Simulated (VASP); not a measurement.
# Ca2SiSe4 (P4/mmm) in VASP: further runs

Runs on Ca2SiSe4. Level: PBE. Tasks: single point, relaxation of cell and atoms.

Everything below comes from runs of VASP 6.6.1. Logs are shortened: lines on timing, memory, paths and dates and some standing lists are left out, and cuts for length are marked.

## Step 1: The cell of the first run

The structure is tetragonal, space group P4/mmm (No. 123). The conventional cell has a = 6.693 Å, b = 6.693 Å, c = 3.834 Å, α = 90.00°, β = 90.00°, γ = 90.00°. Ca (site symmetry mmm) has 8 Se at 3.05 Å and 2 Si at 3.35 Å and 2 Ca at 3.83 Å within 4.0 Å. Si (site symmetry 4/mmm) has 8 Se at 3.02 Å and 4 Ca at 3.35 Å and 2 Si at 3.83 Å within 4.0 Å. Se (site symmetry m2m) has 2 Si at 3.02 Å and 4 Ca at 3.05 Å and 6 Se at 3.30 to 3.83 Å within 4.0 Å.

The cell was generated, and may not be a known phase.

## Step 2: Single point, PBE

Contents of INCAR:

```
SYSTEM = Ca2SiSe4
  PREC = Accurate
  ENCUT = 520
  EDIFF = 1E-6
  ISMEAR = 0
  SIGMA = 0.1
  LREAL = .FALSE.
  LASPH = .TRUE.
  NELM = 100
  ALGO = Normal
  ISIF = 2
  LWAVE = .FALSE.
  LCHARG = .TRUE.
  GGA = PE
  LELF = .TRUE.
  LVHAR = .TRUE.
  NBANDS = 33
```

Contents of KPOINTS:

```
Automatic mesh
0
G
  4 4 4
  0 0 0
```

Contents of POSCAR:

```
Ca2SiSe4
1.0
    6.6930333222      0.0000000000      0.0000000000
    0.0000000000      6.6930333222      0.0000000000
    0.0000000000      0.0000000000      3.8340581276
Ca Si Se
2 1 4
Direct
    0.0000000000      0.5000000000      0.5000000000
    0.5000000000      0.0000000000      0.5000000000
    0.5000000000      0.5000000000      0.5000000000
    0.2535593730      0.2535593730      0.0000000000
    0.7464406270      0.7464406270      0.0000000000
    0.7464406270      0.2535593730      0.0000000000
    0.2535593730      0.7464406270      0.0000000000
```

Potentials or basis: VASP PAW PBE potentials, release 64 (Ca_sv, Si, Se).

Launch:

```sh
$ cat potpaw_PBE.64/Ca_sv/POTCAR potpaw_PBE.64/Si/POTCAR potpaw_PBE.64/Se/POTCAR > POTCAR
$ mpirun -np 1 vasp_std > vasp.out
```

OUTCAR:

```text
SYSTEM = Ca2SiSe4
   PREC = Accurate
   ENCUT = 520
   EDIFF = 1E-6
   ISMEAR = 0
   LREAL = .FALSE.
   LASPH = .TRUE.
   NELM = 100
   ISIF = 2
   GGA = PE

 ion  position               nearest neighbor table
   1  0.000  0.500  0.500-
   2  0.500  0.000  0.500-
   3  0.500  0.500  0.500-
   4  0.254  0.254  0.000-
   5  0.746  0.746  0.000-
   6  0.746  0.254  0.000-
   7  0.254  0.746  0.000-

  LATTYP: Found a simple tetragonal cell.
 ALAT       =     6.6930333222
 C/A-ratio  =     0.5728431255

  Lattice vectors:

 A1 = (   6.6930333222,   0.0000000000,   0.0000000000)
 A2 = (   0.0000000000,   6.6930333222,   0.0000000000)
 A3 = (   0.0000000000,   0.0000000000,   3.8340581276)

Analysis of symmetry for initial positions (statically):
=====================================================================
 Subroutine PRICEL returns:
 Original cell was already a primitive cell.

 Routine SETGRP: Setting up the symmetry group for a
 simple tetragonal supercell.

 Subroutine GETGRP returns: Found 16 space group operations
 (whereof 16 operations were pure point group operations)
 out of a pool of 16 trial point group operations.

The static configuration has the point symmetry D_4h.

Analysis of symmetry for dynamics (positions and initial velocities):
=====================================================================
 Subroutine PRICEL returns:
 Original cell was already a primitive cell.

 Routine SETGRP: Setting up the symmetry group for a
 simple tetragonal supercell.

 Subroutine GETGRP returns: Found 16 space group operations
 (whereof 16 operations were pure point group operations)
 out of a pool of 16 trial point group operations.

The dynamic configuration has the point symmetry D_4h.

 Subroutine INISYM returns: Found 16 space group operations
 (whereof 16 operations are pure point group operations),
 and found     1 'primitive' translations

----------------------------------------------------------------------------------------

                                     Primitive cell

  volume of cell :     171.7531

  direct lattice vectors                    reciprocal lattice vectors
     6.693033322  0.000000000  0.000000000     0.149409087  0.000000000  0.000000000
     0.000000000  6.693033322  0.000000000     0.000000000  0.149409087  0.000000000
     0.000000000  0.000000000  3.834058128     0.000000000  0.000000000  0.260820250

  length of vectors
     6.693033322  6.693033322  3.834058128     0.149409087  0.149409087  0.260820250

  position of ions in fractional coordinates (direct lattice)
     0.000000000  0.500000000  0.500000000
     0.500000000  0.000000000  0.500000000
     0.500000000  0.500000000  0.500000000
     0.253559373  0.253559373  0.000000000
     0.746440627  0.746440627  0.000000000
     0.746440627  0.253559373  0.000000000
     0.253559373  0.746440627  0.000000000

  ion indices of the primitive-cell ions
   primitive index   ion index
                 1           1
                 2           2
                 3           3
                 4           4
                 5           5
                 6           6
                 7           7

----------------------------------------------------------------------------------------

 KPOINTS: Automatic mesh

Automatic generation of k-mesh.
 Grid dimensions read from file:
 generate k-points for:    4    4    4

 Generating k-lattice:

  Cartesian coordinates                     Fractional coordinates (reciprocal lattice)
     0.037352272  0.000000000  0.000000000     0.250000000  0.000000000  0.000000000
     0.000000000  0.037352272  0.000000000     0.000000000  0.250000000  0.000000000
     0.000000000  0.000000000  0.065205063     0.000000000  0.000000000  0.250000000

  Length of vectors
     0.037352272  0.037352272  0.065205063

  Shift w.r.t. Gamma in fractional coordinates (k-lattice)
     0.000000000  0.000000000  0.000000000

 Subroutine IBZKPT returns following result:
 ===========================================

 Found     18 irreducible k-points:

 Following reciprocal coordinates:
            Coordinates               Weight
  0.000000  0.000000  0.000000      1.000000
  0.250000  0.000000  0.000000      4.000000
  0.500000  0.000000  0.000000      2.000000
  0.250000  0.250000  0.000000      4.000000
  0.500000  0.250000  0.000000      4.000000
  0.500000  0.500000  0.000000      1.000000
[... 10 lines left out ...]
  0.500000  0.250000  0.500000      4.000000
  0.500000  0.500000  0.500000      1.000000
   k-points           NKPTS =     18   k-points in BZ     NKDIM =     18   number of bands    NBANDS=     33
   number of dos      NEDOS =    301   number of ions     NIONS =      7
   total plane-waves  NPLWV =  75000
   dimension x,y,z NGX =    50 NGY =   50 NGZ =   30
   dimension x,y,z NGXF=   100 NGYF=  100 NGZF=   60
   ions per type =               2   1   4
   NGX,Y,Z   is equivalent  to a cutoff of  12.42, 12.42, 13.01 a.u.
   NGXF,Y,Z  is equivalent  to a cutoff of  24.84, 24.84, 26.02 a.u.
 SYSTEM =  Ca2SiSe4
   PREC   = accura    normal or accurate (medium, high low for compatibility)
   ISTART =      0    job   : 0-new  1-cont  2-samecut
   ICHARG =      2    charge: 1-file 2-atom 10-const
   ISPIN  =      1    spin polarized calculation?
   LNONCOLLINEAR =      F non collinear calculations
   LSORBIT =      F    spin-orbit coupling
   LASPH  =      T    aspherical Exc in radial PAW
   ENCUT  =  520.0 eV  38.22 Ry    6.18 a.u.  12.44 12.44  7.13*2*pi/ulx,y,z
   NELM   =    100;   NELMIN=  2; NELMDL= -5     # of ELM steps
   EDIFF  = 0.1E-05   stopping-criterion for ELM
   LREAL  =      F    real-space projection
   EDIFFG = 0.1E-04   stopping-criterion for IOM
   NSW    =      0    number of steps for IOM
   IBRION =     -1    ionic relax: 0-MD 1-quasi-New 2-CG
   NFREE  =      0    steps in history (QN), initial steepest desc. (CG)
   ISIF   =      2    stress and relaxation
   ISYM   =      2    0-nonsym 1-usesym 2-fastsym
   POTIM  = 0.5000    time-step for ionic-motion
   TEBEG  =    0.0;   TEEND  =   0.0 temperature during run
   PSTRESS=    0.0 pullay stress
   NELECT =      48.0000    total number of electrons
   NUPDOWN=      -1.0000    fix difference up-down
   EMIN   =  10.00;   EMAX   =-10.00  energy-range for DOS
   EFERMI =   0.00;   METHOD = LEGACY
   ISMEAR =     0;   SIGMA  =   0.10  broadening in eV -4-tet -1-fermi 0-gaus
   EFERMI_NEDOS =   21; number of points for ismear=-14 and -15
   IALGO  =     38    algorithm
   IMIX   =      4    mixing-type and parameters
     AMIX     =   0.40;   BMIX     =  1.00
     AMIX_MAG =   1.60;   BMIX_MAG =  1.00
  volume/ion in A,a.u.               =      24.54       165.58
  Fermi-wavevector in a.u.,A,eV,Ry     =   1.070337  2.022643 15.587111  1.145620
  Thomas-Fermi vector in A             =   2.206044
   LORBIT       =      0    0 simple, 1 ext, 2 COOP (PROOUT), +10 PAW based schemes
   GGA     = PE    functional components
   LHFCALC =     F    Hartree Fock is set to
   AEXX    =    0.0000 exact exchange contribution
   IVDW    =     0    specifies the selected vdW correction
   LEPSILON=     F    determine dielectric tensor
   LRPA    =     F    only Hartree local field effects (RPA)
 non-spin polarized calculation
 Gauss-broadening in eV      SIGMA  =   0.10
  energy-cutoff  :      520.00
  volume of cell :      171.75
 maximum number of plane-waves:      4696
 NGX is ok and might be reduce to    50
   NGX = 25   NGY = 25   NGZ = 15

 number of electron      48.0000005 magnetization

 Free energy of the ion-electron system (eV)
  ---------------------------------------------------
  ext. energy  EPLUGINS =         0.00000000
  ---------------------------------------------------
  free energy    TOTEN  =       -28.60338546 eV

  energy without entropy =      -28.58428232  energy(sigma->0) =      -28.59383389

 E-fermi :   3.5257     XC(G=0):  -9.3339

 val. band max:        3.5171790003   @ k =   0.5000   0.5000   0.2500
 cond. band min:       3.5419133747   @ k =   0.2500   0.0000   0.5000
 fundamental gap:      0.0247343745
 Fermi energy:         3.5256600859

 k-point     1 :       0.0000    0.0000    0.0000
  band No.  band energies     occupation
      1     -36.9709      2.00000
      2     -36.9699      2.00000
      3     -18.0496      2.00000
      4     -18.0496      2.00000
      5     -18.0035      2.00000
      6     -18.0035      2.00000
[... 25 lines left out ...]
     32       7.3860      0.00000
     33       7.4716      0.00000

 k-point     2 :       0.2500    0.0000    0.0000
  band No.  band energies     occupation
      1     -36.9707      2.00000
      2     -36.9701      2.00000
      3     -18.0482      2.00000
      4     -18.0477      2.00000
      5     -18.0056      2.00000
      6     -18.0054      2.00000
[... 25 lines left out ...]
     32       7.5035      0.00000
     33       7.5825      0.00000

 k-point     3 :       0.5000    0.0000    0.0000
  band No.  band energies     occupation
      1     -36.9704      2.00000
      2     -36.9704      2.00000
      3     -18.0466      2.00000
      4     -18.0456      2.00000
      5     -18.0078      2.00000
      6     -18.0075      2.00000
[... 25 lines left out ...]
     32       7.9306      0.00000
     33       8.1857      0.00000

 k-point     4 :       0.2500    0.2500    0.0000
  band No.  band energies     occupation
      1     -36.9706      2.00000
      2     -36.9702      2.00000
      3     -18.0554      2.00000
      4     -18.0389      2.00000
      5     -18.0133      2.00000
      6     -17.9998      2.00000
[... 457 lines left out ...]
     32       8.0172      0.00000
     33       8.5663      0.00000

 k-point    17 :       0.5000    0.2500    0.5000
  band No.  band energies     occupation
      1     -36.9636      2.00000
      2     -36.9636      2.00000
      3     -18.0591      2.00000
      4     -18.0590      2.00000
      5     -18.0302      2.00000
      6     -18.0157      2.00000
[... 25 lines left out ...]
     32       8.1304      0.00000
     33       8.4396      0.00000

 k-point    18 :       0.5000    0.5000    0.5000
  band No.  band energies     occupation
      1     -36.9636      2.00000
      2     -36.9636      2.00000
      3     -18.0590      2.00000
      4     -18.0590      2.00000
      5     -18.0333      2.00000
      6     -18.0128      2.00000
[... 25 lines left out ...]
     32       8.6168      0.00000
     33       8.8852      0.00000

------------------------ aborting loop because EDIFF is reached ----------------------------------------

  FORCE on cell =-STRESS in cart. coord.  units (eV):
  Direction    XX          YY          ZZ          XY          YZ          ZX
  --------------------------------------------------------------------------------------
  -------------------------------------------------------------------------------------
  Total        0.1990916      0.1990916      0.1743462      0.0000000      0.0000000      0.0000000
  in kB        1.8572004      1.8572004      1.6263660      0.0000000      0.0000000      0.0000000
  external PRESSURE =       1.7802556 kB  Pullay stress =       0.0000000 kB

 VOLUME and BASIS-vectors are now :
 -----------------------------------------------------------------------------
  energy-cutoff  :      520.00
  volume of cell :      171.75
      direct lattice vectors                 reciprocal lattice vectors
     6.693033322  0.000000000  0.000000000     0.149409087  0.000000000  0.000000000
     0.000000000  6.693033322  0.000000000     0.000000000  0.149409087  0.000000000
     0.000000000  0.000000000  3.834058128     0.000000000  0.000000000  0.260820250

 POSITION                                       TOTAL-FORCE (eV/Angst)
 -----------------------------------------------------------------------------------
      0.00000      3.34652      1.91703         0.000000     -0.000000     -0.000000
      3.34652      0.00000      1.91703         0.000000     -0.000000     -0.000000
      3.34652      3.34652      1.91703         0.000000     -0.000000     -0.000000
      1.69708      1.69708      0.00000         0.024354      0.024354      0.000000
      4.99595      4.99595      0.00000        -0.024354     -0.024354     -0.000000
      4.99595      1.69708      0.00000        -0.024354      0.024354      0.000000
      1.69708      4.99595      0.00000         0.024354     -0.024354     -0.000000
 -----------------------------------------------------------------------------------
    total drift:                               -0.000000      0.000000     -0.000000

  FREE ENERGIE OF THE ION-ELECTRON SYSTEM (eV)
  ---------------------------------------------------
  free  energy   TOTEN  =       -28.6033854619 eV

  energy  without entropy=      -28.5842823243  energy(sigma->0) =      -28.59383389
```

Run time: 72 s. Hardware: 1 thread of AMD EPYC 9R45 (Zen 5), shared host; peak memory 0.28 GiB.

What came out:

```yaml
Free_energy: -28.6034 eV
Pressure: 0.2 GPa
Largest_force: 0.034 eV/Å
Band_gap_on_the_k_mesh: zero (bands 24 and 25 overlap by 1.91 eV)
```

Forces in eV/Å, atoms in the order of the input:
```
Ca   0.000  0.000  0.000
Ca   0.000  0.000  0.000
Si   0.000  0.000  0.000
Se   0.024  0.024  0.000
Se  -0.024 -0.024  0.000
Se  -0.024  0.024  0.000
Se   0.024 -0.024  0.000
```

Caveat: the k points lie up to 0.41 Å⁻¹ apart, too coarse for converged energies and pressures of a metal.

## Step 3: Relaxation of cell and atoms, PBE

This run uses another cell than the first one, of 24.73 Å³/atom.

Contents of INCAR:

```
PREC     = Accurate       # precision mode
ENCUT    = 600            # plane-wave cutoff, eV
EDIFF    = 1E-6           # SCF threshold, eV
ISMEAR   = 0              # smearing method
SIGMA    = 0.1            # smearing width, eV
LREAL    = F              # projectors in reciprocal space
LASPH    = T              # aspherical terms in the spheres
NELM     = 100            # most SCF steps
ALGO     = Normal         # electronic algorithm
ISIF     = 3              # what is computed and relaxed
LWAVE    = F              # write WAVECAR
LCHARG   = F              # write CHGCAR
GGA      = PE             # functional
IBRION   = 2              # ionic algorithm
NSW      = 90             # ionic steps
EDIFFG   = -0.04          # ionic threshold
```

Contents of KPOINTS:

```
regular mesh
0
Gamma
  4 4 4
```

Contents of POSCAR:

```
Ca2SiSe4
1.0
    6.5777006941      0.0000000000      0.0000000000
    0.0000000000      6.5777006941      0.0000000000
    0.0000000000      0.0000000000      4.0017947299
Ca Si Se
2 1 4
Direct
    0.0000000000      0.5000000000      0.5000000000
    0.5000000000      0.0000000000      0.5000000000
    0.5000000000      0.5000000000      0.5000000000
    0.2576730747      0.2576730747      0.0000000000
    0.7423269253      0.7423269253      0.0000000000
    0.7423269253      0.2576730747      0.0000000000
    0.2576730747      0.7423269253      0.0000000000
```

Potentials or basis: VASP PAW PBE potentials, release 64 (Ca_sv, Si, Se).

Launch:

```sh
$ cat potpaw_PBE.64/Ca_sv/POTCAR potpaw_PBE.64/Si/POTCAR potpaw_PBE.64/Se/POTCAR > POTCAR
$ mpirun -np 1 vasp_std > vasp.out
```

Wall time 3.2 min (1 thread of AMD EPYC 9R45 (Zen 5), shared host); peak memory 0.33 GiB.

Results (log left out):

```
Free energy                           : -28.6046 eV
Relaxed volume                        : 24.68 Å³/atom
Relaxed cell                          : a = 6.710 Å, b = 6.710 Å, c = 3.837 Å, α = 90.00°, β = 90.00°, γ = 90.00°
Space group after relaxing (to 0.1 Å) : P4/mmm (No. 123)
Energy gained by relaxing             : 17.2 meV/atom
Ionic steps                           : 4
Pressure after relaxing               : 0.1 GPa
Largest force after relaxing          : 0.036 eV/Å
Band gap on the k mesh                : zero (bands 24 and 25 overlap by 1.88 eV)
```

Forces on the atoms (eV/Å):
```
Ca   0.000  0.000  0.000
Ca   0.000  0.000  0.000
Si   0.000  0.000  0.000
Se  -0.025 -0.025  0.000
Se   0.025  0.025  0.000
Se   0.025 -0.025  0.000
Se  -0.025  0.025  0.000
```

The path:
| step | energy change (eV) | largest force (eV/Å) | pressure (GPa) | volume (Å³) |
| --- | --- | --- | --- | --- |
| 1 | 0.0000 | 0.2491 | -0.03 | 173.14 |
| 2 | -0.1056 | 0.0998 | 0.06 | 172.94 |
| 3 | -0.1199 | 0.0463 | 0.10 | 172.79 |
| 4 | -0.1207 | 0.0360 | 0.10 | 172.75 |

Final structure:
```yaml
crystal:
  lattice:
    - [6.71018, 0.00000, 0.00000]
    - [0.00000, 6.71018, 0.00000]
    - [0.00000, 0.00000, 3.83655]
  atoms:
    - { symbol: Ca, position: [0.00000, 0.50000, 0.50000] }
    - { symbol: Ca, position: [0.50000, 0.00000, 0.50000] }
    - { symbol: Si, position: [0.50000, 0.50000, 0.50000] }
    - { symbol: Se, position: [0.25563, 0.25563, 0.00000] }
    - { symbol: Se, position: [0.74437, 0.74437, 0.00000] }
    - { symbol: Se, position: [0.74437, 0.25563, 0.00000] }
    - { symbol: Se, position: [0.25563, 0.74437, 0.00000] }
```

Levels at points of the mesh, in eV from the Fermi level:
```
           k point  band 22  band 23  band 24  band 25  band 26  band 27
(0.00, 0.00, 0.00)    -0.23     0.01     0.11     0.91     2.11     2.30
(0.50, 0.00, 0.00)    -0.84    -0.54    -0.18     0.43     1.09     2.68
(0.50, 0.50, 0.00)    -1.01    -0.82    -0.82    -0.01     1.54     1.54
(0.00, 0.00, 0.50)     0.15     0.15     0.92     1.27     1.84     1.84
(0.50, 0.00, 0.50)    -1.68    -1.38     0.43     0.78     0.82     2.06
(0.50, 0.50, 0.50)    -1.51    -1.51    -1.20    -0.95     1.27     1.27
```

Caveat: the k points lie up to 0.41 Å⁻¹ apart in the final cell, too coarse for converged energies and pressures of a metal.

The gap in the log of VASP goes by the Fermi energy; the results here count the filled bands.